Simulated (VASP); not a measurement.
These are PBE GGA, VASP's PBE PAW potentials (set 64) (plane waves; VASP) values and carry that method's errors.

Input for VASP

File POSCAR:
```
ZrO2(111) slab
1.0
  3.6192623179   0.0000000000   0.0000000000
 -1.8096311589   3.1343729930   0.0000000000
  0.0000000000   0.0000000000  26.9041796938
O Zr
8 4
direct
  0.3333330000   0.6666670000   0.3077830000
  0.0000000000   0.0000000000   0.4176210000
  0.6666670000   0.3333330000   0.3627020000
  0.6666670000   0.3333330000   0.5274600000
  0.3333330000   0.6666670000   0.4725400000
  0.3333330000   0.6666670000   0.6372980000
  0.0000000000   0.0000000000   0.5823790000
  0.6666670000   0.3333330000   0.6922170000
  0.0000000000   0.0000000000   0.3352420000
  0.6666670000   0.3333330000   0.4450810000
  0.3333330000   0.6666670000   0.5549190000
  0.0000000000   0.0000000000   0.6647580000
```

KPOINTS:
```
Automatic mesh
0
Gamma
6 6 1
0 0 0
```

INCAR:
```
# general
SYSTEM  = ZrO2(111) slab
PREC    = Normal
ENCUT   = 450
LREAL   = .FALSE.
LASPH   = .TRUE.

# electronic loop
EDIFF   = 1E-5
NELM    = 100
NELMIN  = 4
ALGO    = Normal
LMAXMIX = 4

# smearing
ISMEAR  = 0
SIGMA   = 0.05

# functional
GGA     = PE

# ions
IBRION  = 2
NSW     = 50
ISIF    = 2
EDIFFG  = -0.03

# output
LWAVE   = .TRUE.
LCHARG  = .FALSE.

# other
LDIPOL  = .TRUE.
IDIPOL  = 3
DIPOL   = 0.5 0.5 0.5
```

POTCAR, in this order: O Zr_sv (PBE.64 set). Program: vasp_std.

Output of the run:

**OSZICAR**
```
       N       E                     dE             d eps       ncg     rms          rms(c)
DAV:   1     0.986406332366E+03    0.98641E+03   -0.47944E+04   886   0.140E+03
DAV:   2    -0.332804196329E+02   -0.10197E+04   -0.99789E+03  1037   0.423E+02
DAV:   3    -0.131607608846E+03   -0.98327E+02   -0.97663E+02  1035   0.125E+02
DAV:   4    -0.139123918601E+03   -0.75163E+01   -0.75090E+01  1396   0.295E+01
DAV:   5    -0.139715116081E+03   -0.59120E+00   -0.59116E+00  1188   0.547E+00    0.464E+01
DAV:   6    -0.113172652921E+03    0.26542E+02   -0.14938E+02  1014   0.529E+01    0.196E+01
DAV:   7    -0.113148127160E+03    0.24526E-01   -0.11461E+01  1084   0.142E+01    0.936E+00
DAV:   8    -0.113075852772E+03    0.72274E-01   -0.97887E-01  1025   0.475E+00    0.161E+00
DAV:   9    -0.113075029897E+03    0.82287E-03   -0.11107E-01  1124   0.173E+00    0.724E-01
DAV:  10    -0.113074751938E+03    0.27796E-03   -0.19899E-02   980   0.737E-01    0.203E-01
DAV:  11    -0.113074091143E+03    0.66079E-03   -0.46911E-03  1148   0.290E-01    0.963E-02
DAV:  12    -0.113073692715E+03    0.39843E-03   -0.13049E-03  1036   0.184E-01    0.575E-02
DAV:  13    -0.113073664726E+03    0.27990E-04   -0.59078E-04  1012   0.836E-02    0.248E-02
DAV:  14    -0.113073950956E+03   -0.28623E-03   -0.18094E-04   876   0.413E-02    0.190E-02
DAV:  15    -0.113074519997E+03   -0.56904E-03   -0.15587E-04   812   0.380E-02    0.109E-02
DAV:  16    -0.113074727402E+03   -0.20741E-03   -0.41135E-05   788   0.277E-02    0.782E-03
DAV:  17    -0.113074820201E+03   -0.92799E-04   -0.68565E-06   627   0.145E-02    0.408E-03
DAV:  18    -0.113074883089E+03   -0.62888E-04   -0.55844E-06   580   0.896E-03    0.337E-03
DAV:  19    -0.113074931276E+03   -0.48187E-04   -0.27593E-06   522   0.583E-03    0.214E-03
DAV:  20    -0.113074965741E+03   -0.34466E-04   -0.26880E-06   508   0.416E-03    0.162E-03
DAV:  21    -0.113074986896E+03   -0.21154E-04   -0.13518E-06   444   0.303E-03    0.117E-03
DAV:  22    -0.113074996826E+03   -0.99303E-05   -0.82423E-07   420   0.241E-03
   1 F= -.11307500E+03 E0= -.11307500E+03  d E =-.113075E+03
       N       E                     dE             d eps       ncg     rms          rms(c)
DAV:   1    -0.113084063429E+03   -0.90765E-02   -0.30258E+01   798   0.310E+01    0.113E+00
DAV:   2    -0.113138035670E+03   -0.53972E-01   -0.81862E-01   956   0.474E+00    0.790E-01
DAV:   3    -0.113133050852E+03    0.49848E-02   -0.41959E-02  1236   0.101E+00    0.478E-01
DAV:   4    -0.113129800444E+03    0.32504E-02   -0.18873E-02   924   0.675E-01    0.178E-01
DAV:   5    -0.113129616854E+03    0.18359E-03   -0.47042E-03  1116   0.336E-01    0.810E-02
DAV:   6    -0.113129810609E+03   -0.19376E-03   -0.75272E-04   972   0.116E-01    0.448E-02
DAV:   7    -0.113129971878E+03   -0.16127E-03   -0.22915E-04   844   0.744E-02    0.244E-02
DAV:   8    -0.113130186663E+03   -0.21478E-03   -0.57504E-05   780   0.324E-02    0.131E-02
DAV:   9    -0.113130358282E+03   -0.17162E-03   -0.62244E-05   796   0.313E-02    0.983E-03
DAV:  10    -0.113130496675E+03   -0.13839E-03   -0.24993E-05   620   0.192E-02    0.531E-03
DAV:  11    -0.113130566521E+03   -0.69846E-04   -0.12521E-05   572   0.106E-02    0.314E-03
DAV:  12    -0.113130642182E+03   -0.75662E-04   -0.16643E-05   636   0.883E-03    0.212E-03
DAV:  13    -0.113130657819E+03   -0.15637E-04   -0.18459E-06   436   0.482E-03    0.134E-03
DAV:  14    -0.113130664627E+03   -0.68084E-05   -0.15301E-06   460   0.334E-03
   2 F= -.11313066E+03 E0= -.11313066E+03  d E =-.556678E-01
       N       E                     dE             d eps       ncg     rms          rms(c)
DAV:   1    -0.113131671297E+03   -0.10135E-02   -0.73663E-01   798   0.476E+00    0.176E-01
DAV:   2    -0.113132902388E+03   -0.12311E-02   -0.18786E-02   972   0.709E-01    0.137E-01
DAV:   3    -0.113132773666E+03    0.12872E-03   -0.90983E-04  1236   0.146E-01    0.866E-02
DAV:   4    -0.113132672371E+03    0.10130E-03   -0.47652E-04   916   0.107E-01    0.249E-02
DAV:   5    -0.113132665981E+03    0.63897E-05   -0.12068E-04   908   0.513E-02    0.119E-02
DAV:   6    -0.113132665903E+03    0.77511E-07   -0.10537E-05   500   0.157E-02
   3 F= -.11313267E+03 E0= -.11313267E+03  d E =-.576691E-01
       N       E                     dE             d eps       ncg     rms          rms(c)
DAV:   1    -0.113137200920E+03   -0.45349E-02   -0.67736E+00   798   0.121E+01    0.496E-01
DAV:   2    -0.113145295792E+03   -0.80949E-02   -0.11500E-01   948   0.157E+00    0.292E-01
DAV:   3    -0.113144209613E+03    0.10862E-02   -0.86423E-03  1196   0.510E-01    0.174E-01
DAV:   4    -0.113143894054E+03    0.31556E-03   -0.18132E-03  1012   0.248E-01    0.587E-02
DAV:   5    -0.113143917469E+03   -0.23415E-04   -0.47258E-04  1052   0.115E-01    0.297E-02
DAV:   6    -0.113143909857E+03    0.76122E-05   -0.74799E-05   828   0.507E-02
   4 F= -.11314391E+03 E0= -.11314391E+03  d E =-.112440E-01
       N       E                     dE             d eps       ncg     rms          rms(c)
DAV:   1    -0.113143912186E+03    0.52832E-05   -0.27778E-03   812   0.247E-01    0.118E-02
DAV:   2    -0.113143917221E+03   -0.50354E-05   -0.58244E-05   788   0.364E-02    0.660E-03
DAV:   3    -0.113143917451E+03   -0.22963E-06   -0.41506E-06   420   0.148E-02    0.402E-03
DAV:   4    -0.113143918611E+03   -0.11600E-05   -0.24980E-06   444   0.101E-02
   5 F= -.11314392E+03 E0= -.11314392E+03  d E =-.112527E-01
       N       E                     dE             d eps       ncg     rms          rms(c)
DAV:   1    -0.113144304626E+03   -0.38717E-03   -0.10894E+00   798   0.548E+00    0.162E-01
DAV:   2    -0.113145157022E+03   -0.85240E-03   -0.21527E-02   956   0.799E-01    0.103E-01
DAV:   3    -0.113145049906E+03    0.10712E-03   -0.14963E-03  1036   0.186E-01    0.801E-02
DAV:   4    -0.113144957985E+03    0.91921E-04   -0.51768E-04   956   0.101E-01    0.385E-02
DAV:   5    -0.113144930967E+03    0.27018E-04   -0.11994E-04   964   0.814E-02    0.204E-02
DAV:   6    -0.113144933418E+03   -0.24517E-05   -0.10702E-04   756   0.458E-02    0.943E-03
DAV:   7    -0.113144934159E+03   -0.74021E-06   -0.76048E-06   420   0.146E-02
   6 F= -.11314493E+03 E0= -.11314493E+03  d E =-.101555E-02
       N       E                     dE             d eps       ncg     rms          rms(c)
DAV:   1    -0.113145158339E+03   -0.22492E-03   -0.11277E-01   800   0.176E+00    0.521E-02
DAV:   2    -0.113145252054E+03   -0.93714E-04   -0.22244E-03   956   0.254E-01    0.332E-02
DAV:   3    -0.113145241931E+03    0.10123E-04   -0.15444E-04  1004   0.589E-02    0.258E-02
DAV:   4    -0.113145232095E+03    0.98360E-05   -0.56258E-05   788   0.339E-02
   7 F= -.11314523E+03 E0= -.11314523E+03  d E =-.131348E-02
       N       E                     dE             d eps       ncg     rms          rms(c)
DAV:   1    -0.113145361898E+03   -0.11997E-03   -0.16011E-01   798   0.201E+00    0.653E-02
DAV:   2    -0.113145644038E+03   -0.28214E-03   -0.31067E-03   892   0.258E-01    0.419E-02
DAV:   3    -0.113145628840E+03    0.15197E-04   -0.16334E-04  1020   0.591E-02    0.247E-02
DAV:   4    -0.113145622319E+03    0.65218E-05   -0.73246E-05   860   0.444E-02
   8 F= -.11314562E+03 E0= -.11314562E+03  d E =-.390223E-03
```

File OUTCAR:
```
------------------------ aborting loop because EDIFF is reached ----------------------------------------
  FORCE on cell =-STRESS in cart. coord.  units (eV):
  Direction    XX          YY          ZZ          XY          YZ          ZX
  --------------------------------------------------------------------------------------
  Total       -8.5755135     -8.5755129     -1.6431957     -0.0000000      0.0000000     -0.0000000
  in kB      -45.0173809    -45.0173776     -8.6259984     -0.0000000      0.0000000     -0.0000000
  external PRESSURE =     -32.8869190 kB  Pullay stress =       0.0000000 kB
  volume of cell :      305.20
      direct lattice vectors                 reciprocal lattice vectors
     3.619262318  0.000000000  0.000000000     0.276299398  0.159521538  0.000000000
    -1.809631159  3.134372993  0.000000000     0.000000000  0.319043076  0.000000000
     0.000000000  0.000000000 26.904179694     0.000000000  0.000000000  0.037168946
 POSITION                                       TOTAL-FORCE (eV/Angst)
 -----------------------------------------------------------------------------------
     -0.00000      2.08958      8.25768        -0.000000      0.000000      0.027572
      3.61926      0.00000     11.20979         0.000000      0.000000      0.004395
      1.80963      1.04479      9.79569        -0.000000     -0.000000     -0.006146
      1.80963      1.04479     14.20514         0.000000     -0.000000     -0.001177
     -0.00000      2.08958     12.69904        -0.000000      0.000000      0.001177
     -0.00000      2.08958     17.10849        -0.000000      0.000000      0.006146
     -0.00000      0.00000     15.69439        -0.000000      0.000000     -0.004395
      1.80963      1.04479     18.64649         0.000000      0.000000     -0.027572
      1.80963      3.13437      9.05299        -0.000000      0.000000      0.020030
      1.80963      1.04479     11.95972        -0.000000      0.000000     -0.020691
     -0.00000      2.08958     14.94446         0.000000      0.000000      0.020691
      3.61926      0.00000     17.85119         0.000000      0.000000     -0.020030
 -----------------------------------------------------------------------------------
    total drift:                                0.000000      0.000000      0.000000
  FREE ENERGIE OF THE ION-ELECTRON SYSTEM (eV)
  ---------------------------------------------------
  free  energy   TOTEN  =      -113.1456223186 eV

  energy  without entropy=     -113.1456223186  energy(sigma->0) =     -113.14562232

 reached required accuracy - stopping structural energy minimisation
```
(Selected blocks of OUTCAR.)

File CONTCAR:
```
ZrO2(111) slab
   1.00000000000000
     3.6192623179000001    0.0000000000000000    0.0000000000000000
    -1.8096311589000000    3.1343729929999999    0.0000000000000000
     0.0000000000000000    0.0000000000000000   26.9041796937999997
  O               Zr
     8     4
Direct
     0.3333330000000032    0.6666669999999968    0.3069294426758451
     1.0000000000000000    0.0000000000000000    0.4166560170273696
     0.6666669999999968    0.3333330000000032    0.3640953407053243
     0.6666669999999968    0.3333330000000032    0.5279901160656815
     0.3333330000000032    0.6666669999999968    0.4720098839343186
     0.3333330000000032    0.6666669999999968    0.6359046592946757
     0.0000000000000000    0.0000000000000000    0.5833439829726302
     0.6666669999999968    0.3333330000000032    0.6930705573241548
     1.0000000000000000    1.0000000000000000    0.3364901879029135
     0.6666669999999968    0.3333330000000032    0.4445302666461154
     0.3333330000000032    0.6666669999999968    0.5554697333538847
     1.0000000000000000    0.0000000000000000    0.6635098120970866
```

At this cut-off the stress carries a Pulay error, which pulls relaxed volumes low.

The cell is a thin slab with vacuum, built from ZrO2 (fluorite, the high-temperature cubic form, which is unstable at 0 K; the monoclinic form is the stable one): (111) face.
